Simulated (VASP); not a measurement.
VASP runs on LiI (space group Fm-3m) share one base input (PBE GGA, plane waves, VASP's PBE PAW potentials (set 64)) and change the settings named in each case.

KPOINTS:
```
Automatic mesh
0
Gamma
8 8 8
0 0 0
```

**POSCAR**
```
LiI
5.8549520
  0.0000000000   0.5000000000   0.5000000000
  0.5000000000   0.0000000000   0.5000000000
  0.5000000000   0.5000000000   0.0000000000
Li I
1 1
Cart
  0.0000000000   0.0000000000   0.0000000000
  0.5000000000   0.5000000000   0.5000000000
```

**INCAR**
```
ENCUT  =  400
ISMEAR  =  0   # Gaussian
GGA  =  PE   # PBE
PREC  =  Accurate
LCHARG  =  F
EDIFF  =  1E-6
ALGO  =  Normal   # blocked Davidson
LREAL  =  F   # projection in real space or not
SYSTEM  =  LiI
LMAXMIX  =  4   # l cut-off of mixed one-centre charges
NELM  =  100   # most electronic steps
LWAVE  =  F
ISIF  =  2
LASPH  =  T
SIGMA  =  0.01   # width (eV)
```

POTCAR, in this order: Li_sv I (PBE.64 set). Program: vasp_std.

```csv
change,E(σ→0) (eV/atom),pressure (GPa),gap on the mesh (eV)
base run,-2.9247,1.29,4.50
"GGA removed, POTCAR Li_sv I (LDA.64 set)",-3.3008,?,?
"GGA_COMPAT = .FALSE., LNONCOLLINEAR = .TRUE., LSORBIT = .TRUE., MAGMOM = 0.0 0.0 0.0 0.0 0.0 0.0, program vasp_ncl",-2.9851,?,?
KPOINTS 2×2×2 Γ-centred mesh,-2.4875,7.37,4.35
```

### Question
Fill in the missing entries.

### Answer

- GGA_COMPAT = .FALSE., LNONCOLLINEAR = .TRUE., LSORBIT = .TRUE., MAGMOM = 0.0 0.0 0.0 0.0 0.0 0.0, program vasp_ncl, pressure (GPa): 1.33
- GGA_COMPAT = .FALSE., LNONCOLLINEAR = .TRUE., LSORBIT = .TRUE., MAGMOM = 0.0 0.0 0.0 0.0 0.0 0.0, program vasp_ncl, gap on the mesh (eV): 4.15
- GGA removed, POTCAR Li_sv I (LDA.64 set), pressure (GPa): -1.29
- GGA removed, POTCAR Li_sv I (LDA.64 set), gap on the mesh (eV): 4.38

Energies of different potentials or functionals have different zeros.  Unless said otherwise, spin-orbit coupling is left out, though it shifts the bands of the heavy elements here. At 400 eV the pressure can carry a Pulay error.

Left out are runs that ran out of time, are held back, or changed the cell or the kind of run, fixed moments of cells without a moment, rows past the twelfth, gaps on odd meshes, pressures of charged cells and columns that move by less than the noise.

The structure comes from a computed database's LiI entry; how it stands against other phases isn't given here. The cell was not relaxed at this level, its lattice was scaled by up to 2.5 %.
